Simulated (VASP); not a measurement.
# Ba2H6Os (P-62m) in VASP: further runs

The runs below take Ba2H6Os through single point, with r2SCAN.

All numbers are computed with VASP 6.6.1; they aren't measurements. Logs are shortened: lines on timing, memory, paths and dates and some standing lists are left out, and cuts for length are marked.

**1. The cell of the first run**

Symmetry: P-62m, No. 189, hexagonal system. The conventional cell has a = 6.047 Å, b = 6.047 Å, c = 3.354 Å, α = 90.00°, β = 90.00°, γ = 120.00°. Ba (site symmetry -6) has 12 H at 2.68 to 3.63 Å and 5 Ba at 3.35 to 3.49 Å within 3.7 Å. H (site symmetry m2m) has 1 Os at 1.76 Å and 4 H at 2.27 Å within 2.3 Å. Within 2.3 Å of H (site symmetry m2m) lie 6 H at 1.71 to 2.27 Å and 2 Os at 1.95 Å. Within 2.3 Å of Os (site symmetry -62m) lie 9 H at 1.76 to 1.95 Å.

**2. Single point, r2SCAN**

POSCAR

```
Ba2H6Os
1.0
    6.0473221683      0.0000000000      0.0000000000
   -3.0236610842      5.2371346226      0.0000000000
    0.0000000000      0.0000000000      3.3537589728
Ba H Os
2 6 1
Direct
    0.3333333333      0.6666666667      0.5000000000
    0.6666666667      0.3333333333      0.5000000000
    0.7088615400      0.0000000000      0.0000000000
    0.2911384600      0.2911384600      0.0000000000
    0.0000000000      0.7088615400      0.0000000000
    0.1630726172      0.0000000000      0.5000000000
    0.8369273828      0.8369273828      0.5000000000
    0.0000000000      0.1630726172      0.5000000000
    0.0000000000      0.0000000000      0.0000000000
```

INCAR.step1

```
SYSTEM = Ba2H6Os
PREC     = Accurate       ! precision mode
ENCUT    = 520            ! plane-wave cutoff, eV
ISMEAR   = 0              ! smearing method
SIGMA    = 0.1            ! smearing width, eV
LREAL    = .FALSE.        ! projectors in reciprocal space
LASPH    = .TRUE.         ! aspherical terms in the spheres
NELM     = 100            ! most SCF steps
NBANDS   = 27             ! bands
GGA      = PE             ! functional
ALGO     = Normal         ! electronic algorithm
EDIFF    = 1E-4           ! SCF threshold, eV
LWAVE    = .TRUE.         ! write WAVECAR
LCHARG   = .FALSE.        ! write CHGCAR
```

INCAR.step2

```
SYSTEM = Ba2H6Os
PREC     = Accurate       ! precision mode
ENCUT    = 520            ! plane-wave cutoff, eV
EDIFF    = 1E-6           ! SCF threshold, eV
ISMEAR   = 0              ! smearing method
SIGMA    = 0.1            ! smearing width, eV
LREAL    = .FALSE.        ! projectors in reciprocal space
LASPH    = .TRUE.         ! aspherical terms in the spheres
NELM     = 100            ! most SCF steps
ALGO     = Normal         ! electronic algorithm
ISIF     = 2              ! what is computed and relaxed
LWAVE    = .FALSE.        ! write WAVECAR
LCHARG   = .FALSE.        ! write CHGCAR
METAGGA  = R2SCAN         ! meta-GGA
LMIXTAU  = .TRUE.       
NBANDS   = 27             ! bands
ISTART   = 1
```

KPOINTS

```
Automatic mesh
0
G
  3 3 6
  0 0 0
```

Potentials or basis: VASP PAW PBE potentials, release 64 (Ba_sv, H, Os).

The run is started by

```bash
> cat potpaw_PBE.64/Ba_sv/POTCAR potpaw_PBE.64/H/POTCAR potpaw_PBE.64/Os/POTCAR > POTCAR
> cp INCAR.step1 INCAR
> mpirun -np 1 vasp_std > vasp.out
> cp INCAR.step2 INCAR
> mpirun -np 1 vasp_std > vasp.out
```

OUTCAR:

```text
SYSTEM = Ba2H6Os
   PREC = Accurate
   ENCUT = 520
   EDIFF = 1E-6
   ISMEAR = 0
   LREAL = .FALSE.
   LASPH = .TRUE.
   NELM = 100
   ISIF = 2
   METAGGA = R2SCAN
   ISTART = 1

 ion  position               nearest neighbor table
   1  0.333  0.667  0.500-   6 2.68   8 2.68   7 2.68   5 2.73   5 2.73   3 2.73   3 2.73   4 2.73
                             4 2.73   2 3.49   2 3.49   2 3.49   9 3.87   9 3.87   9 3.87   9 3.87
   2  0.667  0.333  0.500-   8 2.68   6 2.68   7 2.68   3 2.73   3 2.73   5 2.73   5 2.73   4 2.73
                             4 2.73   1 3.49   1 3.49   1 3.49   9 3.87   9 3.87   9 3.87   9 3.87
   3  0.709  0.000  0.000-   9 1.76   2 2.73   2 2.73   1 2.73   1 2.73
   4  0.291  0.291  0.000-   9 1.76   2 2.73   2 2.73   1 2.73   1 2.73
   5  0.000  0.709  0.000-   9 1.76   1 2.73   1 2.73   2 2.73   2 2.73
   6  0.163  0.000  0.500-   9 1.95   9 1.95   1 2.68   2 2.68
   7  0.837  0.837  0.500-   9 1.95   9 1.95   1 2.68   2 2.68
   8  0.000  0.163  0.500-   9 1.95   9 1.95   2 2.68   1 2.68
   9  0.000  0.000  0.000-   4 1.76   3 1.76   5 1.76   7 1.95   7 1.95   6 1.95   6 1.95   8 1.95
                             8 1.95   2 3.87   1 3.87   2 3.87   1 3.87   2 3.87   2 3.87   1 3.87

  LATTYP: Found a hexagonal cell.
 ALAT       =     6.0473221683
 C/A-ratio  =     0.5545857951

  Lattice vectors:

 A1 = (   6.0473221683,   0.0000000000,   0.0000000000)
 A2 = (  -3.0236610842,   5.2371346226,   0.0000000000)
 A3 = (   0.0000000000,   0.0000000000,   3.3537589728)

Analysis of symmetry for initial positions (statically):
=====================================================================
 Subroutine PRICEL returns:
 Original cell was already a primitive cell.

 Routine SETGRP: Setting up the symmetry group for a
 hexagonal supercell.

 Subroutine GETGRP returns: Found 12 space group operations
 (whereof 12 operations were pure point group operations)
 out of a pool of 24 trial point group operations.

The static configuration has the point symmetry D_3h.

Analysis of symmetry for dynamics (positions and initial velocities):
=====================================================================
 Subroutine PRICEL returns:
 Original cell was already a primitive cell.

 Routine SETGRP: Setting up the symmetry group for a
 hexagonal supercell.

 Subroutine GETGRP returns: Found 12 space group operations
 (whereof 12 operations were pure point group operations)
 out of a pool of 24 trial point group operations.

The dynamic configuration has the point symmetry D_3h.

 Subroutine INISYM returns: Found 12 space group operations
 (whereof 12 operations are pure point group operations),
 and found     1 'primitive' translations

----------------------------------------------------------------------------------------

                                     Primitive cell

  volume of cell :     106.2157

  direct lattice vectors                    reciprocal lattice vectors
     6.047322168  0.000000000  0.000000000     0.165362448  0.095472054  0.000000000
    -3.023661084  5.237134623  0.000000000     0.000000000  0.190944108  0.000000000
     0.000000000  0.000000000  3.353758973     0.000000000  0.000000000  0.298172888

  length of vectors
     6.047322168  6.047322168  3.353758973     0.190944108  0.190944108  0.298172888

  position of ions in fractional coordinates (direct lattice)
     0.333333333  0.666666667  0.500000000
     0.666666667  0.333333333  0.500000000
     0.708861540  0.000000000  0.000000000
     0.291138460  0.291138460  0.000000000
     0.000000000  0.708861540  0.000000000
     0.163072617  0.000000000  0.500000000
     0.836927383  0.836927383  0.500000000
     0.000000000  0.163072617  0.500000000
     0.000000000  0.000000000  0.000000000

  ion indices of the primitive-cell ions
   primitive index   ion index
                 1           1
                 2           2
                 3           3
                 4           4
                 5           5
                 6           6
                 7           7
                 8           8
                 9           9

----------------------------------------------------------------------------------------

 KPOINTS: Automatic mesh

Automatic generation of k-mesh.
 Grid dimensions read from file:
 generate k-points for:    3    3    6

 Generating k-lattice:

  Cartesian coordinates                     Fractional coordinates (reciprocal lattice)
     0.055120816  0.031824018  0.000000000     0.333333333  0.000000000  0.000000000
     0.000000000  0.063648036  0.000000000     0.000000000  0.333333333  0.000000000
     0.000000000  0.000000000  0.049695481     0.000000000  0.000000000  0.166666667

  Length of vectors
     0.063648036  0.063648036  0.049695481

  Shift w.r.t. Gamma in fractional coordinates (k-lattice)
     0.000000000  0.000000000  0.000000000

 Subroutine IBZKPT returns following result:
 ===========================================

 Found     12 irreducible k-points:

 Following reciprocal coordinates:
            Coordinates               Weight
  0.000000  0.000000  0.000000      1.000000
  0.333333  0.000000  0.000000      6.000000
  0.333333  0.333333  0.000000      2.000000
  0.000000  0.000000  0.166667      2.000000
  0.333333  0.000000  0.166667     12.000000
  0.333333  0.333333  0.166667      4.000000
  0.000000  0.000000  0.333333      2.000000
  0.333333  0.000000  0.333333     12.000000
  0.333333  0.333333  0.333333      4.000000
  0.000000  0.000000  0.500000      1.000000
  0.333333  0.000000  0.500000      6.000000
  0.333333  0.333333  0.500000      2.000000
   k-points           NKPTS =     12   k-points in BZ     NKDIM =     12   number of bands    NBANDS=     27
   number of dos      NEDOS =    301   number of ions     NIONS =      9
   total plane-waves  NPLWV =  64512
   dimension x,y,z NGX =    48 NGY =   48 NGZ =   28
   dimension x,y,z NGXF=    96 NGYF=   96 NGZF=   56
   ions per type =               2   6   1
   NGX,Y,Z   is equivalent  to a cutoff of  13.20, 13.20, 13.88 a.u.
   NGXF,Y,Z  is equivalent  to a cutoff of  26.39, 26.39, 27.76 a.u.
 SYSTEM =  Ba2H6Os
   PREC   = accura    normal or accurate (medium, high low for compatibility)
   ISTART =      1    job   : 0-new  1-cont  2-samecut
   ICHARG =      0    charge: 1-file 2-atom 10-const
   ISPIN  =      1    spin polarized calculation?
   LNONCOLLINEAR =      F non collinear calculations
   LSORBIT =      F    spin-orbit coupling
   LASPH  =      T    aspherical Exc in radial PAW
   ENCUT  =  520.0 eV  38.22 Ry    6.18 a.u.  11.24 11.24  6.24*2*pi/ulx,y,z
   NELM   =    100;   NELMIN=  2; NELMDL=  0     # of ELM steps
   EDIFF  = 0.1E-05   stopping-criterion for ELM
   LREAL  =      F    real-space projection
   EDIFFG = 0.1E-04   stopping-criterion for IOM
   NSW    =      0    number of steps for IOM
   IBRION =     -1    ionic relax: 0-MD 1-quasi-New 2-CG
   NFREE  =      0    steps in history (QN), initial steepest desc. (CG)
   ISIF   =      2    stress and relaxation
   ISYM   =      2    0-nonsym 1-usesym 2-fastsym
   POTIM  = 0.5000    time-step for ionic-motion
   TEBEG  =    0.0;   TEEND  =   0.0 temperature during run
   PSTRESS=    0.0 pullay stress
   NELECT =      34.0000    total number of electrons
   NUPDOWN=      -1.0000    fix difference up-down
   EMIN   =  10.00;   EMAX   =-10.00  energy-range for DOS
   EFERMI =   0.00;   METHOD = LEGACY
   ISMEAR =     0;   SIGMA  =   0.10  broadening in eV -4-tet -1-fermi 0-gaus
   EFERMI_NEDOS =   21; number of points for ismear=-14 and -15
   IALGO  =     38    algorithm
   IMIX   =      4    mixing-type and parameters
     AMIX     =   0.40;   BMIX     =  1.00
     AMIX_MAG =   1.60;   BMIX_MAG =  1.00
  volume/ion in A,a.u.               =      11.80        79.64
  Fermi-wavevector in a.u.,A,eV,Ry     =   1.119880  2.116267 17.063498  1.254132
  Thomas-Fermi vector in A             =   2.256523
   LORBIT       =      0    0 simple, 1 ext, 2 COOP (PROOUT), +10 PAW based schemes
   METAGGA = R2SCAN    functional components
   LHFCALC =     F    Hartree Fock is set to
   AEXX    =    0.0000 exact exchange contribution
   IVDW    =     0    specifies the selected vdW correction
   LEPSILON=     F    determine dielectric tensor
   LRPA    =     F    only Hartree local field effects (RPA)
 non-spin polarized calculation
 Gauss-broadening in eV      SIGMA  =   0.10
  energy-cutoff  :      520.00
  volume of cell :      106.22
 maximum number of plane-waves:      2892
 NGX is ok and might be reduce to    48
   NGX = 23   NGY = 23   NGZ = 13

 number of electron      33.9999994 magnetization

 Free energy of the ion-electron system (eV)
  ---------------------------------------------------
  ext. energy  EPLUGINS =         0.00000000
  ---------------------------------------------------
  free energy    TOTEN  =      -126.67251160 eV

  energy without entropy =     -126.65988071  energy(sigma->0) =     -126.66619616

 E-fermi :   4.8929     XC(G=0): -10.7803

 val. band max:        4.8334307744   @ k =   0.3333   0.0000   0.1667
 cond. band min:       4.9939195103   @ k =   0.3333   0.0000   0.0000
 fundamental gap:      0.1604887358
 Fermi energy:         4.8929480940

 k-point     1 :       0.0000    0.0000    0.0000
  band No.  band energies     occupation
      1     -25.4673      2.00000
      2     -25.1024      2.00000
      3     -10.9259      2.00000
      4     -10.9258      2.00000
      5      -9.7264      2.00000
      6      -9.7264      2.00000
[... 19 lines left out ...]
     26       9.1464      0.00000
     27      10.7502      0.00000

 k-point     2 :       0.3333    0.0000    0.0000
  band No.  band energies     occupation
      1     -25.3923      2.00000
      2     -25.1823      2.00000
      3     -11.0483      2.00000
      4     -10.8464      2.00000
      5      -9.9342      2.00000
      6      -9.5483      2.00000
[... 292 lines left out ...]
 k-point    12 :       0.3333    0.3333    0.5000
  band No.  band energies     occupation
      1     -24.9418      2.00000
      2     -24.9418      2.00000
      3     -11.3095      2.00000
      4     -11.3095      2.00000
      5     -10.6704      2.00000
      6      -9.9138      2.00000
[... 19 lines left out ...]
     26       8.7859      0.00000
     27      11.2505      0.00000

------------------------ aborting loop because EDIFF is reached ----------------------------------------

  FORCE on cell =-STRESS in cart. coord.  units (eV):
  Direction    XX          YY          ZZ          XY          YZ          ZX
  --------------------------------------------------------------------------------------
  -------------------------------------------------------------------------------------
  Total        0.7458972      0.7458972      1.0056947     -0.0000000      0.0000000      0.0000000
  in kB       11.2512518     11.2512518     15.1700858     -0.0000000      0.0000000      0.0000000
  external PRESSURE =      12.5575298 kB  Pullay stress =       0.0000000 kB

 VOLUME and BASIS-vectors are now :
 -----------------------------------------------------------------------------
  energy-cutoff  :      520.00
  volume of cell :      106.22
      direct lattice vectors                 reciprocal lattice vectors
     6.047322168  0.000000000  0.000000000     0.165362448  0.095472054  0.000000000
    -3.023661084  5.237134623  0.000000000     0.000000000  0.190944108  0.000000000
     0.000000000  0.000000000  3.353758973     0.000000000  0.000000000  0.298172888

 POSITION                                       TOTAL-FORCE (eV/Angst)
 -----------------------------------------------------------------------------------
     -0.00000      3.49142      1.67688        -0.000000     -0.000000      0.000000
      3.02366      1.74571      1.67688        -0.000000     -0.000000      0.000000
      4.28671      0.00000      0.00000        -0.003424     -0.000000      0.000000
      0.88030      1.52473      0.00000         0.001712      0.002966      0.000000
     -2.14336      3.71240      0.00000         0.001712     -0.002966     -0.000000
      0.98615      0.00000      1.67688        -0.017284     -0.000000      0.000000
      2.53058      4.38310      1.67688         0.008642      0.014969     -0.000000
     -0.49308      0.85403      1.67688         0.008642     -0.014969      0.000000
      0.00000      0.00000      0.00000        -0.000000     -0.000000      0.000000
 -----------------------------------------------------------------------------------
    total drift:                                0.000001      0.000002     -0.000000

  FREE ENERGIE OF THE ION-ELECTRON SYSTEM (eV)
  ---------------------------------------------------
  free  energy   TOTEN  =      -126.6725116030 eV

  energy  without entropy=     -126.6598807130  energy(sigma->0) =     -126.66619616
```

Wall time 4.6 min (1 thread of Intel Xeon 8259CL, shared host); peak memory 0.24 GiB.

What came out:

```yaml
Free_energy: -126.6725 eV
Pressure: 1.3 GPa
Largest_force: 0.017 eV/Å
Band_gap_on_the_k_mesh: zero (bands 17 and 18 overlap by 0.91 eV)
```

Forces on the atoms (eV/Å):
```
Ba   0.000  0.000  0.000
Ba   0.000  0.000  0.000
H   -0.003  0.000  0.000
H    0.002  0.003  0.000
H    0.002 -0.003  0.000
H   -0.017  0.000  0.000
H    0.009  0.015  0.000
H    0.009 -0.015  0.000
Os   0.000  0.000  0.000
```

Stress tensor (GPa, compression positive):
```
1.13 0.00 0.00
0.00 1.13 0.00
0.00 0.00 1.52
```

Caveat: the k points lie up to 0.40 Å⁻¹ apart, too coarse for converged energies and pressures of a metal; the PAW data sets were made with another functional, which shifts forces and pressure a little; spin-orbit coupling is left out, which moves the levels of the heavy elements.

**3. Single point, r2SCAN**

This run uses another cell than the first one, of 15.00 Å³/atom.

POSCAR

```
Ba2H6Os
1.0
    6.8230392148      0.0000000000      0.0000000000
   -3.4115196074      5.9089252910      0.0000000000
    0.0000000000      0.0000000000      3.3482803505
Ba H Os
2 6 1
Direct
    0.3333333333      0.6666666667      0.5000000000
    0.6666666667      0.3333333333      0.5000000000
    0.5996000000      0.0000000000      0.0000000000
    0.4004000000      0.4004000000      0.0000000000
    0.0000000000      0.5996000000      0.0000000000
    0.2418000000      0.0000000000      0.5000000000
    0.7582000000      0.7582000000      0.5000000000
    0.0000000000      0.2418000000      0.5000000000
    0.0000000000      0.0000000000      0.0000000000
```

INCAR.step1

```
SYSTEM = Ba2H6Os
PREC = Accurate
ENCUT = 520
ISMEAR = 0
SIGMA = 0.1
LREAL = .False.
LASPH = .True.
NELM = 80
NBANDS = 27
GGA = PE
ALGO = Normal
EDIFF = 1E-4
LWAVE = .True.
LCHARG = .False.
```

INCAR.step2

```
SYSTEM = Ba2H6Os
PREC = Accurate
ENCUT = 520
EDIFF = 1E-6
ISMEAR = 0
SIGMA = 0.1
LREAL = .False.
LASPH = .True.
NELM = 80
ALGO = Normal
ISIF = 2
LWAVE = .False.
LCHARG = .False.
METAGGA = R2SCAN
LMIXTAU = .True.
NBANDS = 27
ISTART = 1
```

KPOINTS

```
Automatic mesh
0
Gamma
  3 3 6
  0 0 0
```

Potentials or basis: VASP PAW PBE potentials, release 64 (Ba_sv, H, Os).

The run is started by

```bash
> cat potpaw_PBE.64/Ba_sv/POTCAR potpaw_PBE.64/H/POTCAR potpaw_PBE.64/Os/POTCAR > POTCAR
> cp INCAR.step1 INCAR
> mpirun -np 1 vasp_std > vasp.out
> cp INCAR.step2 INCAR
> mpirun -np 1 vasp_std > vasp.out
```

It took 7.8 min on 1 thread of Intel Xeon 8259CL, shared host; peak memory 0.29 GiB.

It converged, with:

- Free energy: -122.9208 eV
- Pressure: -8.3 GPa
- Largest force: 2.143 eV/Å
- Band gap on the k mesh: zero (bands 17 and 18 overlap by 0.57 eV)

Forces in eV/Å, atoms in the order of the input:
```
Ba   0.000  0.000  0.000
Ba   0.000  0.000  0.000
H    0.084  0.000  0.000
H   -0.042 -0.073  0.000
H   -0.042  0.073  0.000
H   -2.143  0.000  0.000
H    1.072  1.856  0.000
H    1.072 -1.856  0.000
Os   0.000  0.000  0.000
```

Stress tensor (GPa, compression positive):
```
-8.73  0.00  0.00
 0.00 -8.73  0.00
 0.00  0.00 -7.58
```

Levels at points of the mesh, in eV from the Fermi level:
```tsv
k point	band 14	band 15	band 16	band 17	band 18	band 19	band 20	band 21
(0.00, 0.00, 0.00)	-2.67	-0.85	-0.18	-0.18	-0.04	-0.04	1.37	1.71
(0.00, 0.00, 0.50)	-2.85	-0.42	-0.42	0.53	1.26	1.26	1.41	1.41
```

Caveat: the cell stands under tension; the PAW data sets were made with another functional, which shifts forces and pressure a little; spin-orbit coupling is left out, which moves the levels of the heavy elements.

(Continued in part 2 of 2.)

The gap in the log of VASP goes by the Fermi energy; the results here count the filled bands.